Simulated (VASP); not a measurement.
Input:

```xyz
4
Lattice="1.9861 -3.4400 0.0000 1.9861 3.4400 0.0000 0.0000 0.0000 5.4458" Properties=species:S:1:pos:R:3 pbc="T T T"
Mn     3.9722     0.0000     2.7229
Mn     3.9722     0.0000     5.4458
Sb     1.9861     1.1467     1.3615
Sb     1.9861    -1.1467     4.0844
```
Starting moments (μB, in the order of the record's atoms Mn Mn Sb Sb): 2.8 2.8 -0.1 -0.1.

The numbers are results of AM05 GGA, VASP's PBE PAW potentials (set 64) (plane waves; VASP 6.6.1), not measurements. Numerical set-up: 520 eV cut-off, Gaussian smearing of 0.050 eV, potentials Mn_pv Sb.

### Question
Give the spin-up energies of bands 11 to 24 at the high-symmetry points, in eV from the Fermi level.

### Answer

```json
[
 {"band": "11", "Γ": "-4.19", "M": "-3.89", "K": "-4.73", "A": "-3.43", "L": "-3.44", "H": "-4.77"},
 {"band": "12", "Γ": "-3.30", "M": "-3.40", "K": "-3.52", "A": "-3.43", "L": "-3.44", "H": "-4.77"},
 {"band": "13", "Γ": "-2.84", "M": "-3.34", "K": "-3.52", "A": "-3.16", "L": "-3.07", "H": "-3.12"},
 {"band": "14", "Γ": "-2.84", "M": "-3.27", "K": "-2.72", "A": "-3.16", "L": "-3.07", "H": "-3.12"},
 {"band": "15", "Γ": "-2.43", "M": "-2.58", "K": "-2.19", "A": "-2.33", "L": "-2.16", "H": "-2.30"},
 {"band": "16", "Γ": "-2.43", "M": "-2.33", "K": "-2.18", "A": "-2.33", "L": "-2.16", "H": "-2.30"},
 {"band": "17", "Γ": "-1.43", "M": "-2.22", "K": "-2.18", "A": "-2.33", "L": "-2.10", "H": "-2.07"},
 {"band": "18", "Γ": "-1.43", "M": "-2.05", "K": "-1.52", "A": "-2.33", "L": "-2.10", "H": "-2.07"},
 {"band": "19", "Γ": "0.23", "M": "-1.58", "K": "-1.52", "A": "-0.04", "L": "-1.92", "H": "-1.36"},
 {"band": "20", "Γ": "0.66", "M": "-1.53", "K": "-1.52", "A": "-0.04", "L": "-1.92", "H": "-1.36"},
 {"band": "21", "Γ": "0.66", "M": "-1.43", "K": "-0.53", "A": "2.28", "L": "0.41", "H": "-1.36"},
 {"band": "22", "Γ": "2.91", "M": "-0.13", "K": "-0.53", "A": "2.28", "L": "0.41", "H": "-1.36"},
 {"band": "23", "Γ": "2.91", "M": "1.42", "K": "0.75", "A": "2.28", "L": "1.87", "H": "3.85"},
 {"band": "24", "Γ": "3.17", "M": "3.87", "K": "0.75", "A": "2.28", "L": "1.87", "H": "3.85"}
]
```

### Question
Give the spin-down energies of bands 11 to 24 at the high-symmetry points, in eV from the Fermi level.

### Answer

| band | Γ | M | K | A | L | H |
|---|---|---|---|---|---|---|
| 11 | -2.96 | -3.12 | -3.96 | -2.00 | -2.38 | -4.40 |
| 12 | -1.39 | -2.79 | -2.70 | -2.00 | -2.38 | -4.40 |
| 13 | -0.57 | -2.47 | -2.70 | -2.00 | -1.80 | -1.51 |
| 14 | -0.57 | -2.41 | -1.98 | -2.00 | -1.80 | -1.51 |
| 15 | -0.03 | -1.62 | -0.63 | 0.09 | 0.01 | 0.15 |
| 16 | -0.03 | 0.12 | 0.29 | 0.09 | 0.01 | 0.15 |
| 17 | 0.85 | 0.28 | 0.29 | 0.09 | 0.51 | 0.26 |
| 18 | 0.85 | 0.53 | 0.51 | 0.09 | 0.51 | 0.26 |
| 19 | 1.26 | 0.74 | 1.16 | 1.03 | 0.54 | 0.99 |
| 20 | 1.26 | 1.12 | 1.16 | 1.03 | 0.54 | 0.99 |
| 21 | 2.77 | 1.31 | 1.42 | 3.44 | 1.94 | 1.17 |
| 22 | 3.22 | 2.02 | 1.42 | 3.44 | 1.94 | 1.17 |
| 23 | 3.24 | 3.39 | 2.44 | 3.44 | 3.29 | 4.77 |
| 24 | 4.37 | 5.04 | 2.44 | 3.44 | 3.29 | 4.77 |

It has no gap at this level: it comes out as a metal or semimetal.

The compound is MnSb in the NiAs type structure. It was relaxed first, which changed the volume by -13 %.
